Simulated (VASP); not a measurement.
Input for VASP

**POSCAR**
```
NaTaO3
1
    3.9798492008     0.0000000000     0.0000000000
    0.0000000000     3.9798492008     0.0000000000
    0.0000000000     0.0000000000     3.9798492008
Na Ta O
1 1 3
Direct
  0.0000000000   0.0000000000   0.0000000000
  0.5000000000   0.5000000000   0.5000000000
  0.5000000000   0.0000000000   0.5000000000
  0.0000000000   0.5000000000   0.5000000000
  0.5000000000   0.5000000000   0.0000000000
```

File KPOINTS:
```
kpoints
0
G
  4 4 4
```

**INCAR**
```
ISMEAR=0   # Gaussian
ENCUT=500   # plane-wave cut-off (eV)
GGA=PE
NELM=100
LWAVE=.True.
SYSTEM=NaTaO3
ALGO=Normal   # blocked Davidson
LASPH=.True.   # aspherical one-centre terms
LMAXMIX=6
SIGMA=0.05   # width (eV)
EDIFF=1E-6   # SCF stop (eV)
LREAL=.False.   # projection in real space or not
PREC=Accurate
LCHARG=.False.
```

POTCAR, in this order: Na_pv Ta_pv O (PBE.64 set). Program: vasp_std.

Write an equivalent input for Quantum ESPRESSO's pw.x.

One equivalent input (not run):
```
&CONTROL
  calculation = 'scf'
  pseudo_dir = './pseudo'
  outdir = './out'
  tprnfor = .true.
  tstress = .true.
/
&SYSTEM
  ibrav = 0
  nat = 5
  ntyp = 3
  ecutwfc = 88
  occupations = 'smearing'
  smearing = 'gaussian'
  degauss = 0.003675
  input_dft = 'pbe'
/
&ELECTRONS
  conv_thr = 7.3e-08
  electron_maxstep = 100
/
ATOMIC_SPECIES
  Na 22.990 Na.upf
  Ta 180.948 Ta.upf
  O 15.999 O.upf
CELL_PARAMETERS angstrom
     3.9798492    0.0000000    0.0000000
     0.0000000    3.9798492    0.0000000
     0.0000000    0.0000000    3.9798492
ATOMIC_POSITIONS crystal
  Na   0.0000000  0.0000000  0.0000000
  Ta   0.5000000  0.5000000  0.5000000
  O    0.5000000  0.0000000  0.5000000
  O    0.0000000  0.5000000  0.5000000
  O    0.5000000  0.5000000  0.0000000
K_POINTS automatic
  4 4 4 0 0 0
```
What does not carry over: the potentials are each code's own (VASP's PAW set, PseudoDojo norm-conserving files in pw.x), so ENCUT and ecutwfc are chosen apart and not converted; conv_thr bounds pw.x's estimated SCF error, while EDIFF bounds the energy change between steps.

The structure comes from a computed database's NaTaO3 entry (Pm-3m); how it stands against other phases isn't given here. It was relaxed first.
